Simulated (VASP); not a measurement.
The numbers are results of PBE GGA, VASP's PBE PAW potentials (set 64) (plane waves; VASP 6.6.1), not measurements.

The input files of a VASP run:

INCAR:
```
ISIF = 3   ! ions, shape and volume
SIGMA = 0.01   ! width (eV)
LASPH = T   ! aspherical one-centre terms
IBRION = 2   ! conjugate gradients
ENCUT = 300
LREAL = F   ! projection in real space or not
LWAVE = F
LCHARG = F
LMAXMIX = 4   ! l cut-off of mixed one-centre charges
NELM = 100   ! most electronic steps
ALGO = Normal
ISMEAR = 0   ! Gaussian
GGA = PE
EDIFF = 1E-6   ! SCF stop (eV)
SYSTEM = ZrS2
NSW = 50   ! most ionic steps
PREC = Accurate
EDIFFG = -0.01   ! ionic stop
```

File POSCAR:
```
ZrS2
1.0
  3.7334620000   0.0000000000   0.0000000000
 -1.8667310000   3.2332730000   0.0000000000
  0.0000000000   0.0000000000   6.1099480000
Zr S
1 2
Cart
  0.0000000000   0.0000000000   0.0000000000
  1.8667328667   1.0777565889   4.6563302713
 -0.0000018667   2.1555164111   1.4536177287
```

KPOINTS:
```
Automatic mesh
0
Gamma
10 10 6
0 0 0
```

POTCAR, in this order: Zr_sv S (PBE.64 set). Program: vasp_std.

At this cut-off the stress carries a Pulay error, which pulls relaxed volumes low. ZrS2 is layered, and PBE without a dispersion correction holds the layers too weakly, which makes their spacing too wide and hard to pin down.

Question: Predict the energy per atom (σ→0), volume per atom.

Answer: 
```yaml
energy per atom (σ→0): -7.143 eV/atom
volume_per_atom: 24.27 Å³/atom
```

OSZICAR:
```
...
  23 F= -.21428146E+02 E0= -.21428146E+02  d E =-.990427E-04
       N       E                     dE             d eps       ncg     rms          rms(c)
DAV:   1    -0.214283176683E+02   -0.17069E-03   -0.65794E-03  2304   0.665E-01    0.601E-02
DAV:   2    -0.214282073449E+02    0.11032E-03   -0.44106E-04  2760   0.135E-01    0.342E-02
DAV:   3    -0.214281922725E+02    0.15072E-04   -0.39722E-05  3152   0.417E-02    0.143E-02
DAV:   4    -0.214281881655E+02    0.41070E-05   -0.70824E-06  3264   0.184E-02    0.778E-03
DAV:   5    -0.214281873787E+02    0.78680E-06   -0.12820E-06  1600   0.825E-03
  24 F= -.21428187E+02 E0= -.21428187E+02  d E =-.412701E-04
```

The structure comes from a computed database's ZrS2 entry; how it stands against other phases isn't given here. This run relaxes it. Symmetry was kept, so distortions that lower it aren't found. The run is one of a series of settings (EDIFFG = -0.01, IBRION = 2, ISIF = 3, NSW = 50 against the base run), some of them coarse on purpose.
